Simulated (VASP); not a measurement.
These are PBE GGA, VASP's PBE PAW potentials (set 64) (plane waves; VASP) values and carry that method's errors.

A VASP calculation is set up with these files.

**INCAR**
```
! general
SYSTEM =Ge(100) with 1 Br
PREC   =Normal
ENCUT  =450
LREAL  =Auto
LASPH  =.True.
SYMPREC=1E-4

! electronic loop
EDIFF  =1E-6
NELM   =100
NELMIN =4
ALGO   =Normal
LMAXMIX=4

! smearing
ISMEAR =0
SIGMA  =0.05

! functional
GGA    =PE

! spin
ISPIN  =2
MAGMOM =41*0.0244
NUPDOWN=1

! output
LWAVE  =.False.
LCHARG =.False.
LORBIT =11
LVHAR  =.True.

! other
LDIPOL =.True.
IDIPOL =3
DIPOL  =0.5 0.5 0.5
```

### KPOINTS
```
K-points
0
Gamma
  4 4 1
0 0 0
```

File POSCAR:
```
Ge(100) with 1 Br
8.145870
  1.0000000000   0.0000000000   0.0000000000
  0.0000000000   1.0000000000   0.0000000000
  0.0000000000   0.0000000000   3.4668120164
Ge H Br
32 8 1
direct
  0.0000000000   0.9998395405   0.3007762700
  0.2502693123   0.0000620657   0.3501743235
  0.2496503504   0.2494548916   0.4017093182
  0.0000000000   0.2506629069   0.4527671823
  0.0000000000   0.0003340325   0.5036103981
  0.2476574820   0.9993878810   0.5554438559
  0.2470607251   0.2494472955   0.6072815464
  0.0000000000   0.3398038044   0.6530153361
  0.0000000000   0.5000791163   0.3007641684
  0.2502754731   0.4999249473   0.3502626911
  0.2496668730   0.7504449535   0.4016490704
  0.0000000000   0.7495221349   0.4528443874
  0.0000000000   0.4985457322   0.5034801495
  0.2488054771   0.5010934372   0.5540687113
  0.2606661788   0.7457736582   0.6080642509
  0.0000000000   0.6604438304   0.6467164985
  0.5000000000   0.9998636243   0.3007317215
  0.7497306877   0.0000620657   0.3501743235
  0.7503496496   0.2494548916   0.4017093182
  0.5000000000   0.2507226112   0.4526723690
  0.5000000000   0.0001830111   0.5039202210
  0.7523425180   0.9993878810   0.5554438559
  0.7529392749   0.2494472955   0.6072815464
  0.5000000000   0.3451271428   0.6463996602
  0.5000000000   0.5000846607   0.3007268902
  0.7497245269   0.4999249473   0.3502626911
  0.7503331270   0.7504449535   0.4016490704
  0.5000000000   0.7492870400   0.4528208996
  0.5000000000   0.4998070325   0.5038155432
  0.7511945229   0.5010934372   0.5540687113
  0.7393338212   0.7457736582   0.6080642509
  0.5000000000   0.6649480345   0.6653851707
  0.0000000000   0.1491246815   0.2655327248
  0.0000000000   0.8508635536   0.2655042307
  0.0000000000   0.6491754133   0.2655326344
  0.0000000000   0.3508668522   0.2655472466
  0.5000000000   0.1491237313   0.2655141648
  0.5000000000   0.8508766152   0.2655067009
  0.5000000000   0.6491478405   0.2655235825
  0.5000000000   0.3508625777   0.2655376787
  0.0000000000   0.2378022190   0.7351486357
```

POTCAR, in this order: Ge H Br (PBE.64 set). Program: vasp_std. Read from the step before: WAVECAR.

What VASP printed:

OSZICAR:
```
       N       E                     dE             d eps       ncg     rms          rms(c)
DAV:   1    -0.167372618818E+03   -0.16737E+03   -0.90013E-05  4576   0.532E-02    0.129E-02
DAV:   2    -0.167372596053E+03    0.22765E-04   -0.14662E-04  4520   0.791E-02    0.935E-03
DAV:   3    -0.167372581632E+03    0.14421E-04   -0.26764E-05  4208   0.336E-02    0.315E-03
DAV:   4    -0.167372581763E+03   -0.13080E-06   -0.76720E-06  4120   0.672E-03
   1 F= -.16737258E+03 E0= -.16736772E+03  d E =-.972885E-02  mag=     1.0000
```

### OUTCAR
```
------------------------ aborting loop because EDIFF is reached ----------------------------------------
  FORCE on cell =-STRESS in cart. coord.  units (eV):
  Direction    XX          YY          ZZ          XY          YZ          ZX
  --------------------------------------------------------------------------------------
  Total        3.1642056      4.3792519     -4.6711159      0.0000000      3.0539202      0.0000000
  in kB        2.7054067      3.7442755     -3.9938201      0.0000000      2.6111123      0.0000000
  external PRESSURE =       0.8186207 kB  Pullay stress =       0.0000000 kB
  volume of cell :     1873.88
      direct lattice vectors                 reciprocal lattice vectors
     8.145870000  0.000000000  0.000000000     0.122761596  0.000000000  0.000000000
     0.000000000  8.145870000  0.000000000     0.000000000  0.122761596  0.000000000
     0.000000000  0.000000000 28.240200000     0.000000000  0.000000000  0.035410514
 POSITION                                       TOTAL-FORCE (eV/Angst)
 -----------------------------------------------------------------------------------
      0.00000      8.14456      8.49398        -0.000000      0.001850     -0.513308
      2.03866      0.00051      9.88899        -0.006428     -0.007769      0.099940
      2.03362      2.03203     11.34435         0.025978     -0.008866     -0.084233
      0.00000      2.04187     12.78624        -0.000000     -0.019352     -0.141755
      0.00000      0.00272     14.22206        -0.000000     -0.019652      0.027669
      2.01739      8.14088     15.68585         0.056143     -0.208823      0.300518
      2.01252      2.03197     17.14975         0.108129     -0.042358     -0.067722
      0.00000      2.76800     18.44128        -0.000000     -0.008945      0.333990
      0.00000      4.07358      8.49364        -0.000000      0.001680     -0.487643
      2.03871      4.07232      9.89149        -0.021347     -0.001487      0.136326
      2.03375      6.11303     11.34265         0.001841      0.015392     -0.046598
      0.00000      6.10551     12.78842        -0.000000     -0.049142     -0.095946
      0.00000      4.06109     14.21838        -0.000000      0.017999     -0.106445
      2.02674      4.08184     15.64701        -0.044800     -0.035450      0.077565
      2.12335      6.07498     17.17186         0.354291     -0.163057      0.112186
      0.00000      5.37989     18.26340        -0.000000     -0.013803     -0.040495
      4.07294      8.14476      8.49272        -0.000000      0.027757     -0.499140
      6.10721      0.00051      9.88899         0.006428     -0.007769      0.099940
      6.11225      2.03203     11.34435        -0.025978     -0.008866     -0.084233
      4.07294      2.04235     12.78356        -0.000000     -0.011598     -0.073635
      4.07294      0.00149     14.23081        -0.000000      0.056252      0.175572
      6.12848      8.14088     15.68585        -0.056143     -0.208823      0.300518
      6.13335      2.03197     17.14975        -0.108129     -0.042358     -0.067722
      4.07294      2.81136     18.25446        -0.000000      0.475862     -0.118633
      4.07294      4.07362      8.49259        -0.000000     -0.027223     -0.469582
      6.10716      4.07232      9.89149         0.021347     -0.001487      0.136326
      6.11212      6.11303     11.34265        -0.001841      0.015392     -0.046598
      4.07294      6.10359     12.78775        -0.000000     -0.012557     -0.063335
      4.07294      4.07136     14.22785        -0.000000     -0.035629     -0.088929
      6.11913      4.08184     15.64701         0.044800     -0.035450      0.077565
      6.02252      6.07498     17.17186        -0.354291     -0.163057      0.112186
      4.07294      5.41658     18.79061        -0.000000      0.280785     -0.039508
      0.00000      1.21475      7.49870        -0.000000     -0.138265      0.247469
      0.00000      6.93102      7.49789        -0.000000      0.119890      0.230740
      0.00000      5.28810      7.49869        -0.000000     -0.123386      0.233068
      0.00000      2.85812      7.49911        -0.000000      0.124593      0.240010
      4.07294      1.21474      7.49817        -0.000000     -0.134290      0.237479
      4.07294      6.93113      7.49796        -0.000000      0.115011      0.226851
      4.07294      5.28787      7.49844        -0.000000     -0.118931      0.229093
      4.07294      2.85808      7.49884        -0.000000      0.122153      0.235768
      0.00000      1.93711     20.76074        -0.000000      0.273779     -0.735320
 -----------------------------------------------------------------------------------
    total drift:                                0.000000      0.079794      0.042420
  FREE ENERGIE OF THE ION-ELECTRON SYSTEM (eV)
  ---------------------------------------------------
  free  energy   TOTEN  =      -167.3725817626 eV

  energy  without entropy=     -167.3628529104  energy(sigma->0) =     -167.36771734

 total charge

# of ion       s       p       d       tot
------------------------------------------
    1        1.102   1.349   0.079   2.530
    2        1.123   1.235   0.054   2.412
    3        1.132   1.206   0.054   2.392
    4        1.134   1.213   0.055   2.403
    5        1.137   1.203   0.055   2.395
    6        1.140   1.165   0.053   2.358
    7        1.146   1.191   0.053   2.389
    8        1.149   1.067   0.067   2.282
    9        1.102   1.349   0.079   2.530
   10        1.123   1.231   0.053   2.407
   11        1.132   1.205   0.054   2.391
   12        1.135   1.205   0.055   2.395
   13        1.142   1.212   0.057   2.410
   14        1.149   1.178   0.058   2.384
   15        1.153   1.153   0.049   2.355
   16        1.204   1.040   0.038   2.281
   17        1.102   1.351   0.079   2.532
   18        1.123   1.235   0.054   2.412
   19        1.132   1.206   0.054   2.392
   20        1.136   1.205   0.054   2.395
   21        1.139   1.185   0.052   2.377
   22        1.140   1.165   0.053   2.358
   23        1.146   1.191   0.053   2.389
   24        1.208   1.038   0.038   2.284
   25        1.102   1.351   0.079   2.532
   26        1.123   1.231   0.053   2.407
   27        1.132   1.205   0.054   2.391
   28        1.134   1.204   0.054   2.392
   29        1.140   1.202   0.056   2.398
   30        1.149   1.178   0.058   2.384
   31        1.153   1.153   0.049   2.355
   32        1.268   0.924   0.031   2.223
   33        0.530   0.013   0.000   0.543
   34        0.531   0.013   0.000   0.544
   35        0.531   0.013   0.000   0.544
   36        0.530   0.013   0.000   0.543
   37        0.530   0.013   0.000   0.543
   38        0.531   0.013   0.000   0.544
   39        0.531   0.013   0.000   0.544
   40        0.530   0.013   0.000   0.543
   41        1.617   3.190   0.012   4.819
--------------------------------------------------
tot         42.390  41.517   1.795  85.701
...
```
(Selected blocks of OUTCAR.)

This is a single-point run: the electronic loop converged, but the geometry is not relaxed, and forces of up to 0.78 eV/Å remain.

The cell is a thin slab with vacuum, built from Ge (diamond).
